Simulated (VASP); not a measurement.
## VASP 6.6.1 run: AgF

INCAR

```
ENCUT = 520
ISMEAR = -1
LREAL = .FALSE.
NELECT = 18.02
SIGMA = 0.02
LASPH = .TRUE.
LWAVE = .FALSE.
NBANDS = 16
NSW = 0
LCHARG = .FALSE.
METAGGA = SCAN
PREC = Accurate
IBRION = -1
ISIF = 2
NELM = 79
EDIFF = 1E-7
```

KPOINTS

```
KPOINTS created by Atomic Simulation Environment
0
Gamma
8 8 8
0 0 0
```

POSCAR

```
Ag F
 1.0000000000000000
     0.0000000000000000    2.6741814788030553    2.6741814788030553
     2.6741814788030553    0.0000000000000000    2.6741814788030553
     2.6741814788030553    2.6741814788030553    0.0000000000000000
 Ag  F
   1   1
Cartesian
  0.0000000000000000 -0.0000000000000000  0.0000000000000000
  1.3370907394015277  1.3370907394015277  1.3370907394015277
```

The recommended PBE PAW datasets give the neutral cell 18 valence electrons.

Command

```
mpirun -np 1 vasp_std
```

Task: Predict the outcome of this run.

Result: It converged. Results: pressure -0.3 GPa.

OSZICAR

```
N       E                     dE             d eps       ncg     rms          rms(c)
DAV:   1     0.687768846110E+02    0.68777E+02   -0.94508E+03   936   0.105E+03
DAV:   2    -0.402820576231E+02   -0.10906E+03   -0.10026E+03  1056   0.254E+02
DAV:   3    -0.432858828759E+02   -0.30038E+01   -0.29980E+01  1152   0.446E+01
DAV:   4    -0.432968688527E+02   -0.10986E-01   -0.10986E-01  1136   0.284E+00
DAV:   5    -0.432969599984E+02   -0.91146E-04   -0.91146E-04  1216   0.265E-01    0.569E+00
DAV:   6    -0.368040590701E+02    0.64929E+01   -0.50675E+00  1016   0.264E+01    0.669E+00
DAV:   7    -0.367420295088E+02    0.62030E-01   -0.45341E-01  1056   0.645E+00    0.354E+00
DAV:   8    -0.367282361314E+02    0.13793E-01   -0.72807E-02  1032   0.403E+00    0.100E+00
DAV:   9    -0.367286253734E+02   -0.38924E-03   -0.23687E-02  1088   0.148E+00    0.498E-01
DAV:  10    -0.367257950867E+02    0.28303E-02   -0.57564E-03   984   0.900E-01    0.149E-01
DAV:  11    -0.367251814811E+02    0.61361E-03   -0.17537E-03  1048   0.474E-01    0.101E-01
DAV:  12    -0.367253873809E+02   -0.20590E-03   -0.52723E-04  1016   0.220E-01    0.372E-02
DAV:  13    -0.367252585446E+02    0.12884E-03   -0.37249E-05  1088   0.670E-02    0.871E-03
DAV:  14    -0.367252733058E+02   -0.14761E-04   -0.19209E-06  1168   0.141E-02    0.400E-03
DAV:  15    -0.367252843454E+02   -0.11040E-04   -0.55953E-07  1072   0.783E-03    0.752E-04
DAV:  16    -0.367252863076E+02   -0.19621E-05   -0.23957E-08   576   0.155E-03    0.787E-04
DAV:  17    -0.367252854122E+02    0.89534E-06   -0.17549E-08   544   0.137E-03    0.136E-04
DAV:  18    -0.367252852904E+02    0.12187E-06   -0.44235E-09   512   0.647E-04    0.108E-04
DAV:  19    -0.367252853352E+02   -0.44886E-07   -0.16919E-10   504   0.115E-04
   1 F= -.36725285E+02 E0= -.36725065E+02  d E =-.441225E-03
```

The cell is charged and sits in a uniform background.

On sound settings PBEsol gives a gap of 0.00 eV on its mesh and a pressure of -1.0 GPa for the intended cell.

The VASP run behind this (2 atoms in its input) took 39 s of wall time on one MPI rank of Intel Xeon 6975P-C. The host was shared with other jobs, which can slow a run.
